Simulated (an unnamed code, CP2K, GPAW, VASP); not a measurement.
One structure in several programs: ScCl₃ (R-3, 8 atoms in the cell)

Self-consistent single point.

```xyz
8
Lattice="3.2044 1.8500 6.0837 -3.2044 1.8500 6.0837 0.0000 -3.7001 6.0837" Properties=species:S:1:pos:R:3 pbc="T T T"
Sc     0.0000     0.0000     6.0834
Sc     0.0000     0.0000    12.1676
Cl     0.9008     1.8505     7.4989
Cl    -0.9008    -1.8505    10.7522
Cl    -2.0530    -0.1451     7.4989
Cl     2.0530     0.1451    10.7522
Cl     1.1522    -1.7054     7.4989
Cl    -1.1522     1.7054    10.7522
```

Shared settings, as the unnamed code writes them: kpoints.mp_grid.grid = 4 4 4; scf.occupations.method = fermi_dirac; scf.occupations.width = 0.02 eV. Potentials and cutoffs stand in the table.

```csv
code,model,pressure (GPa),largest force (eV/Å),gap on the mesh (eV),cutoff
GPAW,"LDA (Perdew-Wang 92), GPAW PAW datasets LDA (gpaw-data 1.0.1)",-3.18,0.394,3.625,800 eV
VASP,"LDA (PZ), VASP's LDA PAW potentials (set 64)",-3.36,0.348,3.626,300 eV
CP2K,"LDA (Pade form), GPW, DZVP-MOLOPT-SR-GTH basis, GTH-PADE potentials (GTH_POTENTIALS)",-3.43,0.382,3.634,grid 600 Ry
unnamed code,"LDA (PW92), PAW files made with PBE",-3.13,0.388,3.627,default
```

Gaps are read on the mesh.

The spread over the programs that give each value: pressure within 0.30 GPa; largest force within 0.046 eV/Å; gap on the mesh within 0.009 eV.

CP2K uses small atom-centred bases, whose incompleteness enters pressures, forces and empty levels differently from a plane-wave cutoff. The unnamed code's pressure is given at a fixed set of plane waves, as the other plane-wave codes print theirs. The same LDA comes in different parametrisations, which differ slightly.

VASP's run is marked for a possible Pulay error in its stress at this cutoff; no cutoff test was made.

The starting cell comes from a database of computed structures (which also holds hypothetical and non-ambient phases and stackings), without a prior relaxation at this level.

Left out of this page: SIESTA (not drawn, or without a comparable value).

Keys are those of the unnamed code.
